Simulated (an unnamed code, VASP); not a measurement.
## PbO in two plane-wave programs

One calculation is typed for both programs; each brings its own data sets. How far apart do they land? Of the first pair: The structure shown is the start of the unnamed-code relaxation below; VASP solves that cell, so the two are compared at the walk's first step.

Program: the unnamed code. Level of theory: plane waves, with VASP 6.6.1 beside it; PBE. Results are calculated unless marked as measured.

### Step 1. The starting structure

The cell holds 2 atoms: 1 Pb and 1 O. Its edges and angles: a = 3.292 Å, b = 3.292 Å, c = 28.000 Å, α = 90.0°, β = 90.0°, γ = 120.0°. Vacuum lies along c.

### Step 2. The unnamed code: relaxation, PBE

The unnamed code runs on its default PAW (the set named soft_2) files.

The two programs are compared at the cell with which this relaxation starts, whose forces are those of its first step.

Input file input.yaml:

```yaml
crystal:
  lattice:
    - [3.2921299104, 0.0, 0.0]
    - [-1.6460649552, 2.851068135, 0.0]
    - [0.0, 0.0, 28.0]
  atoms:
    - { symbol: Pb, position: [0.3333333333, 0.6666666667, 0.4928571429] }
    - { symbol: O, position: [0.6666666667, 0.3333333333, 0.5071428571] }
  periodic: [true, true, false]
kpoints:
  mp_grid: { grid: [9, 9, 1] }
hamiltonian:
  xc: pbe
scf:
  occupations: { method: fermi_dirac, width: 0.02 }
relax:
  f_tol: 0.01
  max_steps: 100
  cell: {}
output:
  write_density: true
  write_potential: true
  elf: true
  volumetric_format: npy
```

Run with:

```sh
> dft run input.yaml --threads 4 --pin off --max-ram 13824MiB --backend cpu --events-out ev --progress --plain --runs-dir out
```

Numbers of over 12 decimals in the logs are rounded to 6 here.

The program printed:

```text
Engine: dft, aarch64-unknown-linux-gnu
Pseudopotentials: kind: paw
Pseudopotential: Pb, paw, valence charge 14, recommended cutoff 420 eV (normal), Pb.paw
Pseudopotential: O, paw, valence charge 6, recommended cutoff 420 eV (normal), O.paw
Functional definition: PBE
  parameter kappa = 0.804
  parameter beta = 0.066725
  exchange = pbe_x(kappa = kappa, mu = beta*pi^2/3)
  correlation = pbe_c(beta = beta)
Crystal: 2 atoms, lattice volume = 262.810 Å³
Basis set: ecut = 420 eV, 5205 PW (Γ), exchange–correlation on 48×48×384 points (8 copies of the dense FFT grid, shifted against one another)
Bands: 14, of which v1, the nominal top of the filled ones, is band 10 counted from 1 (9 counted from 0)
Symmetry: 6 space group operations
Space group: P3m1 (ITA 156), of the structure as read, at distance tolerance 6.4e-5 Å
k-points: 12 of 81 (time reversal used)
Non-local potential: Pb, projectors of the file, l = 0: 2, l = 1: 2, l = 2: 2, l = 3: 2
Non-local potential: O, projectors of the file, l = 0: 2, l = 1: 2, l = 2: 1
PAW form: soft (Blöchl's): semilocal exchange-correlation on the pseudo side does not see the compensation charge
PAW one-centre angular grid: Pb, 590 points (default); XC on 64 Gauss nodes
PAW one-centre angular grid: O, 110 points (default); XC on 64 Gauss nodes
Initial density: superposition of atomic densities (neutral atoms: chi_scale 0, normalization atom), corrected by the library's trained network
Initial wavefunctions: pseudopotential atomic-orbital guess
Functional: x = pbe(κ = 0.804, μ = 0.219515), c = pbe(β = 0.066725)
SCF iter   1: F=—  HF=-12469.513822 eV  |F-HF|=—  |Δ(HF+E_count)|=         —  Δρ=4.95e-3  dr2=6.29e-2  ethr=1.77e-3  ⟨swp⟩=14.5  Hψ=1926  notcnv=0
preconditioner: auto → none  [insulator: Δε(μ)=0.699 eV  Ē_g=17.056 eV  σ=0.020 eV  W_gap=1.00  n_scr=14 (ndim 8)  ℏωp=10.2 eV  f_vac=0.799  D(μ)=0.00/eV (n_scr^D=0)  ε∞_Penn≈1.4]
SCF iter   2: F=—  HF=-12469.510499 eV  |F-HF|=—  |Δ(HF+E_count)|=   3.32e-3  Δρ=2.94e-3  dr2=1.81e-2  ethr=3.14e-4  ⟨swp⟩=4.2  Hψ=522  notcnv=0
SCF iter   3: F=—  HF=-12469.511439 eV  |F-HF|=—  |Δ(HF+E_count)|=   9.40e-4  Δρ=1.76e-3  dr2=8.65e-3  ethr=9.07e-5  ⟨swp⟩=5.8  Hψ=529  notcnv=0
SCF iter   4: F=—  HF=-12469.510047 eV  |F-HF|=—  |Δ(HF+E_count)|=   1.39e-3  Δρ=2.65e-4  dr2=2.99e-4  ethr=4.32e-5  ⟨swp⟩=5.2  Hψ=429  notcnv=0
SCF iter   5: F=—  HF=-12469.510155 eV  |F-HF|=—  |Δ(HF+E_count)|=   1.08e-4  Δρ=2.50e-4  dr2=4.40e-4  ethr=1.50e-6  ⟨swp⟩=3.7  Hψ=512  notcnv=0
SCF iter   6: F=—  HF=-12469.510090 eV  |F-HF|=—  |Δ(HF+E_count)|=   6.51e-5  Δρ=6.20e-5  dr2=1.27e-5  ethr=1.50e-6  ⟨swp⟩=3.6  Hψ=358  notcnv=0
SCF iter   7: F=—  HF=-12469.510117 eV  |F-HF|=—  |Δ(HF+E_count)|=   2.75e-5  Δρ=1.30e-5  dr2=3.99e-7  ethr=6.36e-8  ⟨swp⟩=3.7  Hψ=427  notcnv=0
SCF iter   8: F=-12469.510118 eV  HF=-12469.510118 eV  |F-HF|=8.27e-9  |Δ(HF+E_count)|=   3.46e-7  Δρ=2.39e-6  dr2=8.14e-9  ethr=5.00e-10  ⟨swp⟩=15.4  Hψ=1618  notcnv=0
SCF 1 converged in 8 iterations: F = -12469.510118 eV  dr2 = 8.14e-9
  greatest PAW one-centre occupation: 0.981 electrons in one spin orbital (limit 2), on the Pb atom at site 0 (counted from 0), in its partial waves of l = 2
relax step   1: F+E_penalty+E_count = -12469.51011777 eV  Δ(F+E_penalty+E_count) = +0.000e0 eV  max|allowed force component| = 6.829e0 eV/Å  Δτ_max = 0.0000 Å  P = +35.807 N/m  Ω = 262.810 Å³  fix = [c, alpha, beta]  reactions: c +0.000 N/m  (8 SCF iters, dr2 threshold 1.00e-7 eV, accepted)
[...]
relax step  10: F+E_penalty+E_count = -12472.89546988 eV  Δ(F+E_penalty+E_count) = +3.351e-4 eV  max|allowed force component| = 3.275e-3 eV/Å  Δτ_max = 0.0061 Å  P = +0.015 N/m  Ω = 317.216 Å³  energy of the carried Pulay correction = -2.550e-3 eV  fix = [c, alpha, beta]  reactions: c +0.000 N/m  (7 SCF iters, dr2 threshold 1.58e-8 eV, accepted)
[...]
relax step  11: F+E_penalty+E_count = -12472.89817735 eV  Δ(F+E_penalty+E_count) = -2.707e-3 eV  max|allowed force component| = 3.546e-3 eV/Å  Δτ_max = 0.0000 Å  P = +0.030 N/m  Ω = 317.216 Å³  fix = [c, alpha, beta]  reactions: c +0.000 N/m  stress off target by 3.03e-2 N/m on what of the cell is left free  SCF on the basis re-selected at this cell (its energy is not comparable with the rows above)  (7 SCF iters)
basis re-selected at this cell: Δ(F+E_penalty+E_count) = -2.707e-3 eV, ΔP = +0.015 N/m vs the last step (what re-selecting the basis moved, of the pressure what is left beyond the Pulay correction that the steps carried, after the strain that the cell walked since its last selection, with what the two solves' SCF thresholds leave and, on support functions, any second-order correction that the steps lacked; it is no measure of the basis error at this ecutwfc). The dense FFT grid was sized anew with the basis: this SCF ran on 25×25×192 points, the steps before it on 24×24×192, so part of this shift can come from that change (see relax.cell in the input reference). [rest of the remark cut]
WARN: The output density's exchange-correlation potential varies sharply where the density is thin. Do not read a vacuum level from v_tot or v_xc, or from such a field of the output density. On a cell that repeats whose density bears no net charge and no dipole along the vacuum's axis use v_es (v_loc + v_h of the components); under efield.dipole_correction with no amplitude use v_es + v_field, which holds any externa [...]
SCF converged after 7 iterations
Free energy (F): -12472.898177 eV
Harris-Foulkes:  -12472.898177 eV  (|F-HF|=2.10e-9)
Internal energy: -12472.898177 eV  (E = F + TS)
E sigma→0 (E₀):  -12472.898177 eV
Fermi energy:    -4.877672 eV
--- Per-component energies (eV) ---
  E_band       = -325.314161
  E_kinetic    = 461.627297
  E_local      = -21344.981062  (includes V_loc(G=0)·N_el)
  E_nonlocal   = 398.739361
  E_hartree    = 10377.472555
  E_xc         = -293.509468
  E_vxc        = -225.112294  (∫ρ·V_xc dr)
  E_paw        = -10563.695825  (= ΣΔE_a)
  E_vpaw       = -370.534978  (= ΣTr[D̂ρ^β])
  E_aug_tail   = 0.002390  (compensation charges beyond the density's cutoff)
  E_ewald      = 8491.446576
  E_smearing   = -0.000000  (= −TS)
  E_closure    = -0.000000  (closes the sum)
  Σ components = -12472.898177   (vs F -12472.898177, Δ=0.00e0)
--- Forces (eV/Å), atoms counted from 1 ---
  atom   1  Pb     0.00000000     0.00000000    -0.00354601
  atom   2  O      0.00000000     0.00000000     0.00354572
  max |Σ_I F_I| component: 2.92e-7 eV/Å
--- 2D stress c σ (N/m, compression-positive) ---
        0.030300      -0.000000      -0.000000
       -0.000000       0.030300      -0.000000
       -0.000000      -0.000000       0.000000
  P = ½ c Tr σ = 0.0303 N/m
--- Band table (eV; the first three rows and the last of 12) ---
  k-point 0: bands = [... 6 lower, -12.3096, -7.0758, -7.0758, -6.2555, -4.0205, -1.3773 (-1.4080°), -0.6367, 0.5325]
  k-point 1: bands = [... 6 lower, -12.2981, -7.4668, -7.1730, -6.0429, -3.6755, -1.1881 (-1.2185°), -0.4551, 0.6087]
  k-point 2: bands = [... 6 lower, -12.3277, -7.9640, -7.4159, -5.8501, -2.9141, -0.9315 (-0.9324°), -0.5142, 0.1470]
  k-point 11: bands = [... 6 lower, -12.6253, -9.1174, -7.3233, -5.9056, -2.0635, -1.1761, -0.2710, 2.8102]
  ° read free of the cell's end (the report's vacuum.weakly_bound_levels)
--- Relaxed structure (9 steps of the walk, 9 accepted, 2 SCFs on fresh bases) ---
  F+E_penalty+E_count = -12472.89817735 eV   max|allowed force component| = 3.546e-3 eV/Å   (the final SCF, on the basis selected at the relaxed cell)
  cell:  # Å, volume = 317.2164 Å³
    - [3.616875, 2.403596540990874e-17, 0]
    - [-1.808438, 3.132306, 0]
    - [0, 0, 28.0]
  atoms:
    - { symbol: Pb, position: [0.333333, 0.666667, 0.483593] }
    - { symbol: O, position: [0.666667, 0.333333, 0.516407] }
```

It took 17 s on 4 threads of Arm Neoverse V1, shared host; peak memory 0.55 GiB.

### Step 3. VASP: single point, PBE, start cell, pair 1

The same cell, functional, mesh and smearing now go to VASP, with its own data sets.

Lines of VASP's logs that name or quote its potential files are left out.

Input file INCAR:

```
SYSTEM = PbO
PREC = Accurate
ENCUT = 520
EDIFF = 1E-06
NELM = 120
ISMEAR = -1
SIGMA = 0.02
LREAL = .FALSE.
ALGO = Normal
GGA = PE
NBANDS = 16
LORBIT = 11
LWAVE = .FALSE.
LCHARG = .FALSE.
ISIF = 2
LDIPOL = .TRUE.
IDIPOL = 3
DIPOL = 0.5 0.5 0.5
LVHAR = .TRUE.
LASPH = .TRUE.
GGA_COMPAT = .FALSE.
EFERMI = MIDGAP
NELMDL = -8
```

Input file POSCAR:

```
PbO
1.0
    3.2921300000      0.0000000000      0.0000000000
   -1.6460650000      2.8510680000      0.0000000000
    0.0000000000      0.0000000000     28.0000000000
Pb O
1 1
Direct
    0.3333333333      0.6666666667      0.4928571429
    0.6666666667      0.3333333333      0.5071428571
```

Input file KPOINTS:

```
Automatic mesh
0
Gamma
9 9 1
0 0 0
```

PAW data sets: Pb_d and O (PBE family, release 64).

Run with:

```sh
> mpirun -np 1 vasp_std
```

The program printed:

```text
[banner, memory and clock lines left out]
running    1 mpi-ranks, on    1 nodes
 distrk:  each k-point on    1 cores,    1 groups
 distr:  one band on    1 cores,    1 groups

 POSCAR found type information on POSCAR PbO
 POSCAR found :  2 types and       2 ions
 LDA part: xc-table for (Slater+PW92), standard interpolation
 POSCAR, INCAR and KPOINTS ok, starting setup
 FFT: planning ... GRIDC
 FFT: planning ... GRID_SOFT
 FFT: planning ... GRID
 WAVECAR not read
 entering main loop
       N       E                     dE             d eps       ncg     rms          rms(c)
DAV:   1     0.204820987748E+03    0.20482E+03   -0.79868E+03   408   0.915E+02
DAV:   2     0.202766193846E+02   -0.18454E+03   -0.18077E+03   480   0.268E+02
DAV:   3    -0.851290648083E+01   -0.28790E+02   -0.27497E+02   440   0.121E+02
DAV:   4    -0.960629626365E+01   -0.10934E+01   -0.10928E+01   464   0.341E+01
DAV:   5    -0.963582760660E+01   -0.29531E-01   -0.29524E-01   512   0.481E+00
DAV:   6    -0.963689334820E+01   -0.10657E-02   -0.10657E-02   584   0.986E-01
DAV:   7    -0.963691589302E+01   -0.22545E-04   -0.22545E-04   520   0.905E-02
DAV:   8    -0.963691658668E+01   -0.69366E-06   -0.69362E-06   464   0.149E-02    0.101E+01
DAV:   9    -0.669267883022E+01    0.29442E+01   -0.14177E+01   552   0.481E+01    0.279E+00
DAV:  10    -0.671200865174E+01   -0.19330E-01   -0.16008E+00   448   0.969E+00    0.177E+00
DAV:  11    -0.667393703438E+01    0.38072E-01   -0.26200E-01   488   0.688E+00    0.550E-01
DAV:  12    -0.666082027475E+01    0.13117E-01   -0.72838E-02   608   0.283E+00    0.198E-01
DAV:  13    -0.665999927338E+01    0.82100E-03   -0.79829E-03   528   0.816E-01    0.109E-01
DAV:  14    -0.665845033583E+01    0.15489E-02   -0.44437E-03   560   0.554E-01    0.605E-02
[...]
DAV:  19    -0.665945588572E+01   -0.10891E-03   -0.28603E-05   408   0.308E-02    0.314E-03
DAV:  20    -0.665956233241E+01   -0.10645E-03   -0.11686E-05   440   0.151E-02    0.241E-03
DAV:  21    -0.665960634715E+01   -0.44015E-04   -0.54975E-06   392   0.161E-02    0.128E-03
DAV:  22    -0.665962224711E+01   -0.15900E-04   -0.86986E-07   400   0.576E-03    0.645E-04
DAV:  23    -0.665963546203E+01   -0.13215E-04   -0.85442E-07   336   0.321E-03    0.331E-04
DAV:  24    -0.665964081964E+01   -0.53576E-05   -0.26215E-07   368   0.240E-03    0.327E-04
DAV:  25    -0.665964202190E+01   -0.12023E-05   -0.38228E-08   376   0.155E-03    0.100E-04
DAV:  26    -0.665964258478E+01   -0.56288E-06   -0.11069E-08   312   0.729E-04
   1 F= -.66596426E+01 E0= -.66596426E+01  d E =-.111740E-07
```

(Continued in part 2 of 2.)

[Lines on the potential files, build, host, timing and source positions are cut from VASP's logs without a mark.]

[Logs are printed without paths, hosts, clocks, repeated set-up lines and the standing remarks that a program may print on its own settings, such as how far it seeks lower states.]

[Hosts, paths, dates, database ids (printed as entryN), source tags and the programs' standing remarks are cut or masked in the printed files.]

[VASP runs that did not converge can be left out without a line of their own.]
